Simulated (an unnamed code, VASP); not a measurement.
# WO2 in two plane-wave programs, part 3 of 3

Wanted: the spread between two codes on one cell, functional and k mesh. The cell is taken from a series of runs on this material, whose earlier steps may have relaxed, scaled, displaced or heated it; both programs get it as it stands.

VASP 6.6.1 and the unnamed code.

So far: Set-up; the unnamed code: zone-centre phonons, LDA, pair 1; VASP: zone-centre phonons, LDA, pair 1; Comparison.

## 5. VASP: zone-centre phonons, LDA, pair 2

Level of this step: LDA, no spin polarisation; plane waves and PAW (W, O) (VASP).

Second derivatives magnify differences that forces hide, and they need a tight electronic threshold.

Contents of INCAR:

```
SYSTEM = WO2
PREC = Accurate
ENCUT = 600
EDIFF = 1E-08
NELM = 120
ISMEAR = 0
SIGMA = 0.01
LREAL = .FALSE.
ALGO = Normal
GGA = PW92
NBANDS = 15
LASPH = .TRUE.
LORBIT = 11
LWAVE = .FALSE.
LCHARG = .FALSE.
ISIF = 2
IBRION = 8
GGA_COMPAT = .FALSE.
EFERMI = MIDGAP
NELMDL = -8
KPAR = 2
```

Contents of POSCAR:

```
WO2
1.0
    2.7927259918      0.0000000000      0.0000000000
   -1.3963629959      2.4911288042      0.0000000000
    0.0000000000      0.0000000000     28.7000000000
W O
1 2
Direct
    0.3339952197      0.6679904395      0.3484320557
    0.6663357234      0.3326714469      0.3904003510
    0.6663357234      0.3326714469      0.3064637603
```

Contents of KPOINTS:

```
Automatic mesh
0
Gamma
12 12 1
0 0 0
```

Potentials, in the order of the species: W and O (LDA family, release 64).

The run is started by

```bash
$ mpirun -np 2 vasp_std
```

Numbers of over 12 decimals in the logs are rounded to 6 here.

What it wrote:

```text
[banner, memory and clock lines left out]
running    2 mpi-ranks, on    1 nodes
[...]
[... a notice as in an earlier step ...]

 LDA part: xc-table for (Slater(with rela. corr.)+PW92), standard interpolation
 POSCAR, INCAR and KPOINTS ok, starting setup
[...]
entering main loop
       N       E                     dE             d eps       ncg     rms          rms(c)
DAV:   1     0.176644391509E+03    0.17664E+03   -0.70461E+03  1290   0.986E+02
DAV:   2    -0.131387881578E+02   -0.18978E+03   -0.17191E+03  2232   0.214E+02
DAV:   3    -0.357621340683E+02   -0.22623E+02   -0.22330E+02  1843   0.973E+01
DAV:   4    -0.361098031027E+02   -0.34767E+00   -0.34633E+00  1558   0.144E+01
[...]
DAV:  26    -0.315545689066E+02   -0.15671E-07   -0.77615E-11  1247   0.500E-05    0.846E-06
DAV:  27    -0.315545689237E+02   -0.17089E-07   -0.13701E-10  1044   0.544E-05    0.392E-06
DAV:  28    -0.315545689298E+02   -0.60977E-08    0.32367E-11  1289   0.298E-05
   1 F= -.31554569E+02 E0= -.31554569E+02  d E =0.000000E+00
[...]
RMM:  12    -0.345256952954E+00    0.11773E-07    0.20339E-08  2289   0.385E-05    0.173E-06
RMM:  13    -0.345256969249E+00   -0.16295E-07   -0.45103E-09  2224   0.356E-05    0.600E-07
RMM:  14    -0.345256971372E+00   -0.21232E-08   -0.21519E-08  2207   0.366E-05    0.373E-07
 first order change of Fermi-energy   0.15402E+00
 force on displaced ion       2 direction 2 :  -0.000 -13.333   1.026
 Linear response progress:
  Degree of freedom:   6/  6
       N       E                     dE             d eps       ncg     rms          rms(c)
RMM:   1    -0.416227223751E+00   -0.41623E+00    0.24902E-01  2519   0.428E+00
RMM:   2    -0.402072630430E+00    0.14155E-01   -0.75961E-03  1995   0.724E-01    0.626E-01
RMM:   3    -0.402248693134E+00   -0.17606E-03   -0.28308E-03  2150   0.364E-01    0.330E-01
RMM:   4    -0.402996315738E+00   -0.74762E-03   -0.95374E-04  2188   0.171E-01    0.195E-01
[...]
RMM:  17    -0.402834720265E+00    0.15624E-06   -0.17766E-08  2343   0.894E-05    0.272E-06
RMM:  18    -0.402834669200E+00    0.51065E-07   -0.46411E-08  2286   0.651E-05    0.150E-06
RMM:  19    -0.402834675408E+00   -0.62085E-08   -0.31695E-08  2242   0.367E-05    0.779E-07
 first order change of Fermi-energy  -0.17898E+01
 force on displaced ion       2 direction 3 :  -0.000   1.036 -28.362
 Linear response finished
```

From OUTCAR (step 5):

```text
  Total       -0.9946614     -3.1985323      0.2838829      0.0000000      0.0000000      0.0000000
  in kB       -7.9814068    -25.6658068      2.2779460      0.0000000      0.0000000      0.0000000
  external PRESSURE =     -10.4564226 kB  Pullay stress =       0.0000000 kB

 POSITION                                       TOTAL-FORCE (eV/Angst)
 -----------------------------------------------------------------------------------
     -0.00000      1.66405     10.00000         0.000000      0.033875      0.000000
      1.39636      0.82873     11.20449        -0.000000     -0.016938      0.154072
      1.39636      0.82873      8.79551        -0.000000     -0.016938     -0.154072
 -----------------------------------------------------------------------------------
    total drift:                                0.000000     -0.000028      0.000043

[... 1 part as in an earlier step ...]

[... 1 further part left out ...]
```

## 6. The unnamed code: zone-centre phonons, LDA, pair 2

The same cell, functional (in two slightly different forms) and mesh now go to the unnamed code, which takes its cutoff from its data sets.

The cell is taken from a series of runs on this material, whose earlier steps may have relaxed, scaled, displaced or heated it; both programs get it as it stands.

Contents of input.yaml:

```yaml
crystal:
  lattice:
    - [2.7927259918, 0.0, 0.0]
    - [-1.3963629959, 2.4911288042, 0.0]
    - [0.0, 0.0, 28.7]
  atoms:
    - { symbol: W, position: [0.3339952197, 0.6679904395, 0.3484320557] }
    - { symbol: O, position: [0.6663357234, 0.3326714469, 0.3904003511] }
    - { symbol: O, position: [0.6663357234, 0.3326714469, 0.3064637604] }
  periodic: [true, true, false]
kpoints:
  mp_grid: { grid: [12, 12, 1] }
hamiltonian:
  xc: lda
  pseudopotentials: { kind: paw, paw: { folder: soft_1 }, xc_functional: pbe }
scf:
  occupations: { method: fixed }
output:
  eigenvalues: true
phonons:
  method: dfpt
```

The run is started by

```bash
$ dft run input.yaml --threads 4 --pin off --max-ram 16384MiB --backend cpu --events-out ev --progress --plain --runs-dir out
```

What it wrote:

```text
[...]
Crystal: 3 atoms, lattice volume = 199.667 Å³
Basis set: ecut = 420 eV, 3919 PW (Γ), exchange–correlation on 40×40×384 points (8 copies of the dense FFT grid, shifted against one another)
Bands: 17, of which v1, the nominal top of the filled ones, is band 13 counted from 1 (12 counted from 0)
Symmetry: 4 space group operations
[...]
k-point 2: bands = [... 9 lower, -12.0509, -11.6783, -9.8078, -7.3986, -4.1967, -4.1129, -3.9459, -2.9428]
  k-point 42: bands = [... 9 lower, -11.7264, -11.4614, -9.9843, -8.7746, -4.2304, -2.8204, -2.3500, -1.4191]
[...]
ASR residual: 2.003e-4 → 0.000e0 eV/Å²; symmetrization residual: 5.159e-6 eV/Å²
[...]
ASR residual per site (eV/Å²): 1.29e-4 2.00e-4 1.99e-4
  Γ frequencies (cm⁻¹): 0.00 0.00 0.00 477.71 480.17 491.02 498.45 699.17 724.99
[...]
[key lines of the parts left out:]
SCF converged after 11 iterations
Free energy (F): -11242.113924 eV
Fermi energy:    -6.399824 eV
```

It took 29 s on 4 threads of Arm Neoverse V2, shared host; peak memory 0.74 GiB.

## 7. Differences

What differs besides the data sets and the points named for the pairs above, as far as they apply: the data sets hold 26 valence electrons in the unnamed code (on its PAW soft_1 files) and 18 in VASP. Total energies have different zeros and are not compared.

The two programs side by side:

| quantity | unnamed code | VASP | difference |
| --- | --- | --- | --- |
| optical mode 1 (cm⁻¹) | 477.7 | 491.0 | -2.72 % |
| optical mode 2 (cm⁻¹) | 480.2 | 495.9 | -3.18 % |
| optical mode 3 (cm⁻¹) | 491.0 | 505.6 | -2.89 % |
| optical mode 4 (cm⁻¹) | 498.4 | 514.8 | -3.17 % |
| optical mode 5 (cm⁻¹) | 699.2 | 706.5 | -1.03 % |
| optical mode 6 (cm⁻¹) | 725.0 | 735.8 | -1.47 % |

Modes are paired by rising frequency, not by their patterns, so a pair may set unlike modes beside each other; they are those without the splitting of longitudinal modes. Where the cell holds vacuum, a pressure given here is an average over it and none of the material.

## 8. VASP: zone-centre phonons, LDA, pair 3

Second derivatives magnify differences that forces hide, and they need a tight electronic threshold.

INCAR is that of step 5.

Contents of POSCAR:

```
WO2
1.0
    2.8485805116      0.0000000000      0.0000000000
   -1.4242902558      2.4669430878      0.0000000000
    0.0000000000      0.0000000000     28.7000000000
W O
1 2
Direct
    0.3333333333      0.6666666667      0.3484320557
    0.6666666666      0.3333333334      0.3902709573
    0.6666666666      0.3333333334      0.3065931540
```

KPOINTS is that of step 5.

The run is started by

```bash
$ mpirun -np 2 vasp_std
```

What it wrote:

```text
[... set-up lines as in an earlier step ...]
 entering main loop
       N       E                     dE             d eps       ncg     rms          rms(c)
DAV:   1     0.175329539543E+03    0.17533E+03   -0.70268E+03   586   0.983E+02
DAV:   2    -0.138142133138E+02   -0.18914E+03   -0.17329E+03   983   0.214E+02
DAV:   3    -0.357934400325E+02   -0.21979E+02   -0.21743E+02   823   0.950E+01
DAV:   4    -0.361517172404E+02   -0.35828E+00   -0.35701E+00   712   0.142E+01
[...]
DAV:  26    -0.315451903445E+02   -0.20259E-07   -0.12426E-10   572   0.611E-05    0.482E-05
DAV:  27    -0.315451903662E+02   -0.21744E-07   -0.15942E-10   481   0.503E-05    0.208E-05
DAV:  28    -0.315451903704E+02   -0.41505E-08    0.24178E-11   579   0.246E-05
   1 F= -.31545190E+02 E0= -.31545190E+02  d E =0.000000E+00
 Linear response reoptimize wavefunctions to high precision
DAV:   1    -0.315451903764E+02   -0.60754E-08    0.46281E-11   502   0.233E-05
DAV:   2    -0.315451903765E+02   -0.38199E-10    0.49949E-11   607   0.569E-06
 Linear response DOF=           4
 Linear response progress:
[...]
RMM:   9    -0.344948963718E+00   -0.50462E-06   -0.13172E-08  3958   0.138E-04    0.390E-05
RMM:  10    -0.344949119322E+00   -0.15560E-06   -0.40858E-08  3965   0.983E-05    0.642E-06
RMM:  11    -0.344949116224E+00    0.30981E-08    0.60156E-09  4033   0.764E-05    0.239E-06
 first order change of Fermi-energy   0.13559E-03
 force on displaced ion       2 direction 1 : -13.383  -0.000   0.001
 Linear response progress:
  Degree of freedom:   4/  4
       N       E                     dE             d eps       ncg     rms          rms(c)
RMM:   1    -0.415609303892E+00   -0.41561E+00    0.24610E-01  1096   0.427E+00
RMM:   2    -0.401496006928E+00    0.14113E-01   -0.75883E-03   882   0.723E-01    0.614E-01
RMM:   3    -0.401668213332E+00   -0.17221E-03   -0.28120E-03   948   0.364E-01    0.322E-01
RMM:   4    -0.402404560200E+00   -0.73635E-03   -0.97736E-04   962   0.171E-01    0.195E-01
[...]
RMM:  17    -0.402256141827E+00    0.16215E-06   -0.97432E-08  1047   0.145E-04    0.273E-06
RMM:  18    -0.402256093343E+00    0.48484E-07   -0.79885E-08  1029   0.123E-04    0.123E-06
RMM:  19    -0.402256098196E+00   -0.48534E-08   -0.15122E-08  1008   0.924E-05    0.783E-07
 first order change of Fermi-energy  -0.17582E+01
 force on displaced ion       2 direction 3 :  -0.000   0.000 -27.981
 Linear response finished
```

Hardware: 2 MPI ranks of Intel Xeon Platinum 8488C (Sapphire Rapids), shared host.

From OUTCAR (step 8):

```text
  Total       -2.9099376     -2.9099376      0.2565508      0.0000000      0.0000000      0.0000000
  in kB      -23.1166413    -23.1166413      2.0380481      0.0000000      0.0000000      0.0000000
  external PRESSURE =     -14.7317449 kB  Pullay stress =       0.0000000 kB

 POSITION                                       TOTAL-FORCE (eV/Angst)
 -----------------------------------------------------------------------------------
     -0.00000      1.64463     10.00000         0.000000      0.000000      0.000000
      1.42429      0.82231     11.20078         0.000000     -0.000000      0.142984
      1.42429      0.82231      8.79922        -0.000000     -0.000000     -0.142984
 -----------------------------------------------------------------------------------
    total drift:                                0.000001     -0.000000      0.000048

[... 2 further parts left out ...]
```

## 9. The unnamed code: zone-centre phonons, LDA, pair 3

The same cell, functional (in two slightly different forms) and mesh now go to the unnamed code, which takes its cutoff from its data sets.

The cell is taken from a series of runs on this material, whose earlier steps may have relaxed, scaled, displaced or heated it; both programs get it as it stands.

input.yaml, the sections that differ from step 6:

```yaml
crystal:
  lattice:
    - [2.8485805116, 0.0, 0.0]
    - [-1.4242902558, 2.4669430878, 0.0]
    - [0.0, 0.0, 28.7]
  atoms:
    - { symbol: W, position: [0.3333333333, 0.6666666667, 0.3484320557] }
    - { symbol: O, position: [0.6666666667, 0.3333333333, 0.3902709574] }
    - { symbol: O, position: [0.6666666667, 0.3333333333, 0.3065931541] }
  periodic: [true, true, false]
# kpoints, hamiltonian, scf, output, phonons: as in step 6
```

The run is started by

```bash
$ dft run input.yaml --threads 4 --pin off --max-ram 16384MiB --backend cpu --events-out ev --progress --plain --runs-dir out
```

What it wrote:

```text
[...]
Crystal: 3 atoms, lattice volume = 201.683 Å³
Basis set: ecut = 420 eV, 3947 PW (Γ), exchange–correlation on 40×40×384 points (8 copies of the dense FFT grid, shifted against one another)
Bands: 17, of which v1, the nominal top of the filled ones, is band 13 counted from 1 (12 counted from 0)
Symmetry: 12 space group operations
[...]
k-point 2: bands = [... 9 lower, -11.9809, -11.7881, -9.7586, -7.3106, -4.3852, -3.9803, -3.9698, -3.0612]
  k-point 42: bands = [... 9 lower, -11.6110, -11.5167, -9.9723, -8.7164, -4.4122, -2.7880, -2.5511, -1.4949]
[...]
ASR residual: 1.041e-4 → 0.000e0 eV/Å²; symmetrization residual: 5.859e-6 eV/Å²
[...]
ASR residual per site (eV/Å²): 2.31e-5 1.04e-4 1.02e-4
  Γ frequencies (cm⁻¹): 0.00 0.00 0.00 479.45 479.45 482.62 482.62 690.50 722.93
[...]
[key lines of the parts left out:]
SCF converged after 11 iterations
Free energy (F): -11242.103226 eV
Fermi energy:    -6.340425 eV
```

Elapsed: 22 s, on 4 threads of Arm Neoverse V2, shared host; peak memory 0.74 GiB.

## 10. Side by side

What differs besides the data sets and the points named for the pairs above, as far as they apply: the data sets hold 26 valence electrons in the unnamed code (on its PAW soft_1 files) and 18 in VASP. Total energies have different zeros and are not compared.

Compared:

| quantity | unnamed code | VASP | difference |
| --- | --- | --- | --- |
| optical mode 1 to 2 (cm⁻¹) | 479.4 | 493.2 | -2.78 % |
| optical mode 3 to 4 (cm⁻¹) | 482.6 | 498.5 | -3.19 % |
| optical mode 5 (cm⁻¹) | 690.5 | 697.0 | -0.94 % |
| optical mode 6 (cm⁻¹) | 722.9 | 733.0 | -1.37 % |

Modes are paired by rising frequency, not by their patterns, so a pair may set unlike modes beside each other; they are those without the splitting of longitudinal modes. Where the cell holds vacuum, a pressure given here is an average over it and none of the material.

## 11. Summary of results

- r.m.s. difference of the optical zone-centre modes, each program's sorted by frequency (zone-centre phonons, LDA, pair 1): 13 cm⁻¹
- difference in optical mode 2 (zone-centre phonons, LDA, pair 1): -3.2 %
- r.m.s. difference of the optical zone-centre modes, each program's sorted by frequency (zone-centre phonons, LDA, pair 2): 13 cm⁻¹
- difference in optical mode 2 (zone-centre phonons, LDA, pair 2): -3.2 %
- r.m.s. difference of the optical zone-centre modes, each program's sorted by frequency (zone-centre phonons, LDA, pair 3): 13 cm⁻¹
- difference in optical mode 3 to 4 (zone-centre phonons, LDA, pair 3): -3.2 %

The r.m.s. difference of the optical zone-centre modes, each program's sorted by frequency is 13 cm⁻¹ (zone-centre phonons, LDA, pair 1). The data sets hold unlike numbers of valence electrons (26 in the unnamed code and 18 in VASP), so part of the differences may come from the potentials. Among the rows given in per cent, the largest difference of the zone-centre phonons, LDA, pair 1 pair is in optical mode 2, -3.2 %. Among the rows given in per cent, the largest difference of the zone-centre phonons, LDA, pair 2 pair is in optical mode 2, -3.2 %. Among the rows given in per cent, the largest difference of the zone-centre phonons, LDA, pair 3 pair is in optical mode 3 to 4, -3.2 %. How closely two codes agree says nothing of how well the functional describes the real material.

[Lines on the potential files, build, host, timing and source positions are cut from VASP's logs without a mark.]

[Logs are printed without paths, hosts, clocks, repeated set-up lines and the standing remarks that a program may print on its own settings, such as how far it seeks lower states.]

[Hosts, paths, dates, database ids (printed as entryN), source tags and the programs' standing remarks are cut or masked in the printed files.]

[VASP runs that did not converge can be left out without a line of their own.]
